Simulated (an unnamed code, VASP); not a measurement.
## W (100) in two plane-wave programs

Wanted: the spread between two codes on one cell, functional and k mesh. The cell is taken from a series of runs on this material, whose earlier steps may have relaxed, scaled, displaced or heated it; both programs get it as it stands.

Main program and level: unnamed code; plane waves, with VASP 6.6.1 beside it; PBE, spin-orbit coupling.

## Step 1: Starting point

The cell holds 7 atoms: 7 W. Cell: a = 3.160 Å, b = 3.160 Å, c = 27.480 Å, α = 90.0°, β = 90.0°, γ = 90.0°. Vacuum lies along c.

## Step 2: unnamed code: single point, PBE, spin-orbit coupling

The unnamed code runs on its fully relativistic PAW (standard-fr) files.

A single point takes one fixed geometry, so differences don't come from the geometry; what else differs is listed under the comparison.

input.yaml reads:

```yaml
crystal:
  lattice:
    - [3.16, 0.0, 0.0]
    - [0.0, 3.16, 0.0]
    - [0.0, 0.0, 27.48]
  atoms:
    - { symbol: W, position: [0.0, 0.0, 0.327510917] }
    - { symbol: W, position: [0.5, 0.5, 0.385007278] }
    - { symbol: W, position: [0.0, 0.0, 0.442503639] }
    - { symbol: W, position: [0.5, 0.5, 0.5] }
    - { symbol: W, position: [0.0, 0.0, 0.557496361] }
    - { symbol: W, position: [0.5, 0.5, 0.614992722] }
    - { symbol: W, position: [0.0, 0.0, 0.672489083] }
kpoints:
  mp_grid: { grid: [13, 13, 1] }
hamiltonian:
  xc: pbe
  pseudopotentials: { kind: paw_fr }
scf:
  occupations: { method: fermi_dirac, width: 0.1 }
  convergence: { dr2_threshold: 1.0e-09 }
efield:
  axis: 3
  dipole_correction: true
  ramp_position: 0.97
  ramp_width: 0.06
magnetization:
  noncollinear: true
  spin_orbit: true
output:
  write_potential: true
  write_density: true
  volumetric_format: npy
```

Started as:

```console
$ dft run input.yaml --threads 2 --pin off --max-ram 3072MiB --backend cpu --events-out ev --progress --plain --runs-dir out
```

Numbers of over 12 decimals in the logs are rounded to 6 here.

The log of the run:

```text
Engine: dft, aarch64-unknown-linux-gnu
Pseudopotentials: kind: paw_fr
Pseudopotential: W, paw_fr, valence charge 14, recommended cutoff 420 eV (normal), W.paw#standard-fr
Functional definition: PBE
  parameter kappa = 0.804
  parameter beta = 0.066725
  exchange = pbe_x(kappa = kappa, mu = beta*pi^2/3)
  correlation = pbe_c(beta = beta)
non-collinear run that drives no moment, with spin-orbit: no starting moment large enough to seed its density (crystal.atoms[].spin), no starting occupations that ask for one, no magnetisation constraint and no magnetic field, so the semilocal B_xc is pinned to zero
Crystal: 7 atoms, lattice volume = 274.404 Å³
Basis set: ecut = 420 eV, 5379 PW (Γ)
Bands: 118, of which v1, the nominal top of the filled ones, is band 98 counted from 1 (97 counted from 0)
Symmetry: 8 space group operations + 8 with time reversal
k-points: 28 of 169
Projection manifold: j_resolved (fully-relativistic pseudo-atomic orbitals)
Non-local potential: W, projectors of the file, l = 0: 3, l = 1: 4, l = 2: 4, l = 3: 2
PAW form: soft (Blöchl's): semilocal exchange-correlation on the pseudo side does not see the compensation charge
PAW one-centre angular grid: W, 590 points (default); XC on 64 Gauss nodes
Initial density: superposition of atomic densities (neutral atoms: chi_scale 0, normalization atom)
Initial wavefunctions: pseudopotential atomic-orbital guess
Functional: x = pbe(κ = 0.804, μ = 0.219515), c = pbe(β = 0.066725)
SCF iter   1: F=—  HF=-72865.449226 eV  |F-HF|=—  |Δ(HF+E_count)|=         —  Δρ=4.90e-2  dr2=6.20e1  dr2_m=0.00e0 (ungated)  ethr=3.10e-3  |M|=0.00e0 ∫|m|=0.00e0 μB  |m|>n=0.0e0 m-floor=0.0e0 τ_xc=0.0e0  β_m=1.00  p=0.000 e·Å  D=6.19e-14 V/Å  ΔV_dip=-0.00 eV  dr2_dipole=1.30e-8  V_vac-E_F(+/−)=6.91/6.91 eV  ⟨swp⟩=8.9  Hψ=18382  notcnv=0
efield: sawtooth ramp at fractional position 0.9700 (set: `efield.ramp_position`, or a place that a band, a saddle search or an elastic batch's reference lends), width 0.0600; the density the first Hamiltonian is built on has a dipole p = 0.000 e·Å; the dipole correction subtracts the counter field D = 6.19e-14 V/Å, which shifts the + side's vacuum level by -0.00 eV against the − side's; the planar-averaged density in the ramp window peaks in size at 8.7e-7 e/Å³
preconditioner: auto → LDOS  [metal: Δε(μ)=0.008 eV  Ē_g=5.126 eV  σ=0.100 eV  W_gap=0.02  n_scr=64 (ndim 8)  ℏωp=14.5 eV  f_vac=0.515  D(μ)=6.42/eV (n_scr^D=36)  β→1.0]
spin=Noncollinear: LDOS preconditioning applied to the charge; magnetization (m_x, m_y, m_z) channels mix plain (no charge-response kernel on spin).
SCF iter   2: F=—  HF=-72862.784789 eV  |F-HF|=—  |Δ(HF+E_count)|=    2.66e0  Δρ=3.17e-2  dr2=1.65e1  dr2_m=0.00e0 (ungated)  ethr=3.10e-3  |M|=0.00e0 ∫|m|=0.00e0 μB  |m|>n=0.0e0 m-floor=0.0e0 τ_xc=0.0e0  β_m=0.81  p=-0.000 e·Å  D=-7.08e-6 V/Å  ΔV_dip=0.00 eV  dr2_dipole=1.32e-6  V_vac-E_F(+/−)=2.90/2.90 eV  ⟨swp⟩=4.7  Hψ=8789  notcnv=0
SCF iter   3: F=—  HF=-72861.402065 eV  |F-HF|=—  |Δ(HF+E_count)|=    1.38e0  Δρ=7.90e-3  dr2=8.86e-1  dr2_m=0.00e0 (ungated)  ethr=3.10e-3  |M|=0.00e0 ∫|m|=0.00e0 μB  |m|>n=0.0e0 m-floor=0.0e0 τ_xc=0.0e0  β_m=0.70  p=-0.000 e·Å  D=-8.12e-7 V/Å  ΔV_dip=0.00 eV  dr2_dipole=3.00e-8  V_vac-E_F(+/−)=4.63/4.63 eV  ⟨swp⟩=4.3  Hψ=7966  notcnv=0  defer=12
SCF iter   4: F=—  HF=-72861.271229 eV  |F-HF|=—  |Δ(HF+E_count)|=   1.31e-1  Δρ=1.97e-3  dr2=2.86e-2  dr2_m=0.00e0 (ungated)  ethr=9.04e-4  |M|=0.00e0 ∫|m|=0.00e0 μB  |m|>n=0.0e0 m-floor=0.0e0 τ_xc=0.0e0  β_m=0.75  p=0.000 e·Å  D=2.26e-6 V/Å  ΔV_dip=-0.00 eV  dr2_dipole=1.84e-8  V_vac-E_F(+/−)=4.34/4.34 eV  ⟨swp⟩=2.8  Hψ=5306  notcnv=0  defer=10
SCF iter   5: F=—  HF=-72861.269828 eV  |F-HF|=—  |Δ(HF+E_count)|=   1.40e-3  Δρ=1.07e-3  dr2=6.48e-3  dr2_m=0.00e0 (ungated)  ethr=2.92e-5  |M|=0.00e0 ∫|m|=0.00e0 μB  |m|>n=0.0e0 m-floor=0.0e0 τ_xc=0.0e0  β_m=0.67  p=-0.000 e·Å  D=-4.07e-7 V/Å  ΔV_dip=0.00 eV  dr2_dipole=1.55e-9  V_vac-E_F(+/−)=4.25/4.25 eV  ⟨swp⟩=2.8  Hψ=4995  notcnv=0  defer=10
SCF iter   6: F=—  HF=-72861.269569 eV  |F-HF|=—  |Δ(HF+E_count)|=   2.59e-4  Δρ=3.00e-4  dr2=4.77e-4  dr2_m=0.00e0 (ungated)  ethr=6.61e-6  |M|=0.00e0 ∫|m|=0.00e0 μB  |m|>n=0.0e0 m-floor=0.0e0 τ_xc=0.0e0  β_m=0.66  p=0.000 e·Å  D=1.82e-7 V/Å  ΔV_dip=-0.00 eV  dr2_dipole=2.22e-13  V_vac-E_F(+/−)=4.23/4.23 eV  ⟨swp⟩=2.6  Hψ=4713  notcnv=0  defer=10
SCF iter   7: F=—  HF=-72861.269637 eV  |F-HF|=—  |Δ(HF+E_count)|=   6.78e-5  Δρ=9.13e-5  dr2=5.75e-5  dr2_m=0.00e0 (ungated)  ethr=4.86e-7  |M|=0.00e0 ∫|m|=0.00e0 μB  |m|>n=0.0e0 m-floor=0.0e0 τ_xc=0.0e0  β_m=0.67  p=0.000 e·Å  D=7.44e-8 V/Å  ΔV_dip=-0.00 eV  dr2_dipole=2.10e-13  V_vac-E_F(+/−)=4.23/4.23 eV  ⟨swp⟩=3.0  Hψ=5215  notcnv=0  defer=10
[...]
SCF 1 converged in 13 iterations: F = -72861.270013 eV  dr2 = 6.72e-11
  greatest PAW one-centre occupation: 1.000 electrons in one spin orbital (limit 2), on the W atom at site 6 (counted from 0), in its partial waves of l = 0
WARN: The output density's exchange-correlation potential varies sharply where the density is thin. Do not read a vacuum level from v_tot or v_xc, or from such a field of the output density. On a cell that repeats whose density bears no net charge and no dipole along the vacuum's axis use v_es (v_loc + v_h of the components); under efield.dipole_correction with no amplitude use v_es + v_field, which holds any externa [...]
SCF converged after 13 iterations
Magnetization: |M| = 0.0000 μB,  M = (+0.0000, +0.0000, +0.0000) μB
Absolute magnetization: 0.0000 μB (∫|m|)
  site 0: m = (+0.0000, +0.0000, +0.0000) μB, |m| = 0.0000 μB  (R = 1.13 Å)
  site 1: m = (+0.0000, +0.0000, +0.0000) μB, |m| = 0.0000 μB  (R = 1.13 Å)
  site 2: m = (+0.0000, +0.0000, +0.0000) μB, |m| = 0.0000 μB  (R = 1.13 Å)
  site 3: m = (+0.0000, +0.0000, +0.0000) μB, |m| = 0.0000 μB  (R = 1.13 Å)
  site 4: m = (+0.0000, +0.0000, +0.0000) μB, |m| = 0.0000 μB  (R = 1.13 Å)
  site 5: m = (+0.0000, +0.0000, +0.0000) μB, |m| = 0.0000 μB  (R = 1.13 Å)
  site 6: m = (+0.0000, +0.0000, +0.0000) μB, |m| = 0.0000 μB  (R = 1.13 Å)
Free energy (F): -72861.270013 eV
Harris-Foulkes:  -72861.270013 eV  (|F-HF|=3.49e-10)
Internal energy: -72861.075207 eV  (E = F + TS)
E sigma→0 (E₀):  -72861.172610 eV
Entropy (-TS):   -0.194806 eV (-27.829 meV/atom)
Fermi energy:    6.690984 eV
Dipole field:    D = -0.000000 V/Å  (p = -0.000000 e·Å, saw-weighted, corrected)
Work function:   Φ+ = 4.2221 eV   Φ− = 4.2221 eV
Levels:          The Fermi level and band energies are counted from a zero that moves with the ramp; work functions are not
--- Per-component energies (eV) ---
  E_band       = -2128.312108
  E_kinetic    = 3137.103314
  E_local      = -147070.236096  (includes V_loc(G=0)·N_el)
  E_nonlocal   = -23.957394
  E_hartree    = 72178.060707
  E_xc         = -1858.706947
  E_vxc        = -1660.555945  (∫ρ·V_xc dr)
  E_paw        = -60083.095893  (= ΣΔE_a)
  E_vpaw       = -866.787038  (= ΣTr[D̂ρ^β])
  E_aug_tail   = -0.000419  (compensation charges beyond the density's cutoff)
  E_efield     = 0.000000  (sawtooth field / dipole correction)
  E_vefield    = 0.000000  (∫n·V_field dr)
  E_ewald      = 60859.757521
  E_smearing   = -0.194806  (= −TS)
  E_closure    = -0.000000  (closes the sum)
  Σ components = -72861.270013   (vs F -72861.270013, Δ=0.00e0)
--- Band table (eV; the first three rows and the last of 28) ---
  k-point 0: bands = [... 94 lower, 6.3168, 6.3168, 6.3407, 6.3407, 6.4049, 6.4049, 6.5008, 6.5008, ... 16 higher]
  k-point 1: bands = [... 94 lower, 6.3624, 6.3624, 6.4088, 6.4088, 6.4848, 6.4848, 6.7042, 6.7042, ... 16 higher]
  k-point 2: bands = [... 94 lower, 6.4530, 6.4530, 6.5263, 6.5263, 6.6936, 6.6936, 6.8962, 6.8962, ... 16 higher]
  k-point 27: bands = [... 94 lower, 8.0340, 8.0340, 8.1795, 8.1795, 8.6703, 8.6703, 8.7055, 8.7055, ... 16 higher]
```

Elapsed: 9.4 min, on 2 threads of Arm Neoverse N1, shared host; peak memory 2.6 GiB.

In the SCF lines HF is the Harris–Foulkes energy and dr2 the Hartree energy of the density residual, in eV; the loop may stop once dr2 is under the threshold and the program's other checks hold. Hψ counts applications of the Hamiltonian.

## Step 3: VASP: single point, PBE, spin-orbit coupling

The same cell, functional, mesh and smearing now go to VASP, with its own data sets.

Lines of VASP's logs that name or quote its potential files are left out.

INCAR reads:

```
SYSTEM = W
PREC = Accurate
ENCUT = 520
EDIFF = 1E-06
NELM = 200
ISMEAR = -1
SIGMA = 0.1
LREAL = .FALSE.
ALGO = Normal
GGA = PE
LNONCOLLINEAR = .TRUE.
MAGMOM = 0 0 0 0 0 0 0 0 0 0 0 0 0 0 0 0 0 0 0 0 0
NBANDS = 56
GGA_COMPAT = .FALSE.
LASPH = .TRUE.
LSORBIT = .TRUE.
LMAXMIX = 4
LORBIT = 11
LWAVE = .FALSE.
LCHARG = .FALSE.
ISIF = 2
LDIPOL = .TRUE.
IDIPOL = 3
DIPOL = 0.5 0.5 0.5
LVHAR = .TRUE.
NELMDL = -8
KPAR = 2
```

POSCAR reads:

```
W
1.0
    3.1600000000      0.0000000000      0.0000000000
    0.0000000000      3.1600000000      0.0000000000
    0.0000000000      0.0000000000     27.4800000000
W
7
Direct
    0.0000000000      0.0000000000      0.3275109170
    0.5000000000      0.5000000000      0.3850072780
    0.0000000000      0.0000000000      0.4425036390
    0.5000000000      0.5000000000      0.5000000000
    0.0000000000      0.0000000000      0.5574963610
    0.5000000000      0.5000000000      0.6149927220
    0.0000000000      0.0000000000      0.6724890830
```

KPOINTS reads:

```
Automatic mesh
0
Gamma
13 13 1
0 0 0
```

Potentials, in the order of the species: W (PBE family, release 64).

Started as:

```console
$ mpirun -np 2 vasp_ncl
```

The log of the run:

```text
[banner, memory and clock lines left out]
running    2 mpi-ranks, on    1 nodes
 distrk:  each k-point on    1 cores,    2 groups
 distr:  one band on    1 cores,    1 groups

 POSCAR found type information on POSCAR W
 POSCAR found :  1 types and       7 ions
 LDA part: xc-table for (Slater+PW92), standard interpolation
 POSCAR, INCAR and KPOINTS ok, starting setup
 FFT: planning ... GRIDC
 FFT: planning ... GRID_SOFT
 FFT: planning ... GRID
 WAVECAR not read
 entering main loop
       N       E                     dE             d eps       ncg     rms          rms(c)
DAV:   1     0.213596082675E+03    0.21360E+03   -0.15864E+04  3152   0.120E+03
DAV:   2    -0.615321680618E+02   -0.27513E+03   -0.25541E+03  4168   0.270E+02
DAV:   3    -0.914914457718E+02   -0.29959E+02   -0.28428E+02  4128   0.807E+01
DAV:   4    -0.939607303631E+02   -0.24693E+01   -0.23431E+01  5056   0.191E+01
DAV:   5    -0.940879902115E+02   -0.12726E+00   -0.12197E+00  4888   0.398E+00
DAV:   6    -0.940968011377E+02   -0.88109E-02   -0.85082E-02  5232   0.818E-01
DAV:   7    -0.940975504027E+02   -0.74926E-03   -0.73415E-03  4896   0.180E-01
DAV:   8    -0.940976273531E+02   -0.76950E-04   -0.75977E-04  5216   0.440E-02    0.495E+01
DAV:   9    -0.979069449062E+02   -0.38093E+01   -0.73028E+01  5192   0.321E+01    0.282E+01
DAV:  10    -0.133967488615E+03   -0.36061E+02   -0.48846E+02  5688   0.105E+02    0.234E+01
DAV:  11    -0.906424916604E+02    0.43325E+02   -0.18717E+02  5280   0.659E+01    0.150E+01
DAV:  12    -0.882565471549E+02    0.23859E+01   -0.32388E+01  5056   0.270E+01    0.809E+00
DAV:  13    -0.877925291578E+02    0.46402E+00   -0.55509E+00  5264   0.945E+00    0.472E+00
DAV:  14    -0.877099379866E+02    0.82591E-01   -0.36977E-01  4912   0.278E+00    0.336E+00
[...]
DAV:  26    -0.875423929837E+02   -0.14365E-04   -0.25281E-06  3096   0.621E-03    0.263E-03
DAV:  27    -0.875423991860E+02   -0.62023E-05   -0.51637E-07  2560   0.320E-03    0.257E-03
DAV:  28    -0.875424033527E+02   -0.41667E-05   -0.97689E-07  2648   0.314E-03    0.163E-03
DAV:  29    -0.875424052004E+02   -0.18478E-05   -0.26931E-07  2440   0.246E-03    0.178E-03
DAV:  30    -0.875424063266E+02   -0.11261E-05   -0.14277E-07  2304   0.142E-03    0.623E-04
DAV:  31    -0.875424073948E+02   -0.10682E-05   -0.62654E-08  2176   0.113E-03    0.102E-03
DAV:  32    -0.875424088644E+02   -0.14697E-05   -0.10967E-07  2304   0.122E-03    0.511E-04
DAV:  33    -0.875424098085E+02   -0.94405E-06   -0.33801E-08  2144   0.103E-03
   1 F= -.87542410E+02 E0= -.87444486E+02  d E =-.195847E+00  mag=    -0.0000     0.0000     0.0000
```

[end of part 1 of 2]

[Lines on the potential files, build, host, timing and source positions are cut from VASP's logs without a mark.]

[Logs are printed without paths, hosts, clocks, repeated set-up lines and the standing remarks that a program may print on its own settings, such as how far it seeks lower states.]

[Hosts, paths, dates, database ids (printed as entryN), source tags and the programs' standing remarks are cut or masked in the printed files.]

[VASP runs that did not converge can be left out without a line of their own.]
